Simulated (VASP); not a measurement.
```
LiH
1.0
    0.00000     2.08186     2.04976
    2.06755     0.00000     2.04976
    2.06755     2.08186     0.00000
Li H
1 1
Direct
  0.00000   0.00000   0.00000
  0.48760   0.51240   0.51240
```

These are PBE GGA, VASP's PBE PAW potentials (set 64) (plane waves; VASP) values and carry that method's errors. Settings: 520 eV cut-off, 10×10×10 Γ-centred mesh, Gaussian smearing of 0.050 eV, potentials Li_sv H.

### Question
Estimate the energy per atom (σ→0), pressure.

### Answer

The energy per atom (σ→0) is -3.055 eV/atom. The pressure is -3.04 GPa.

Total energies compare only between runs with the same potentials, cut-off and functional.

The compound is LiH in the rock salt structure. The cell was not relaxed at this level, atoms are displaced from their ideal sites.
